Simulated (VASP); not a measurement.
Data:

```
MnAs
1.0
    1.86000    -3.22161     0.00000
    1.86000     3.22161     0.00000
    0.00000     0.00000     5.70000
Mn As
2 2
Cartesian
  0.00000   0.00000   2.85000
  0.00000   0.00000   0.00000
  1.86000   1.07387   1.42500
  1.86000  -1.07387   4.27500
```
Starting moments (μB, in the order of the record's atoms Mn Mn As As): 3.5 3.5 0.0 0.0.

Calculation: PBE GGA, VASP's PBE PAW potentials (set 64) (plane waves; VASP 6.6.1). Settings: 300 eV cut-off, 5×5×3 Γ-centred mesh, Gaussian smearing of 0.050 eV, potentials Mn_pv As.

At this cut-off the stress carries a Pulay error, which pulls relaxed volumes low. The moments were started parallel, and other spin orders were not tried in this run.

Question: Give the stress tensor in GPa (positive for a compressed cell).

Answer: 
```
-2.01   0.00   0.00
 0.00  -2.01   0.00
 0.00   0.00  -5.09
```
The pressure is its mean diagonal, -3.04 GPa.

The structure is a typed MnAs crystal (P6_3/mmc). The cell was not relaxed at this level. The k-mesh is coarse (spacing up to 0.39 per Å, 2π included), so the numbers may not be converged in it.
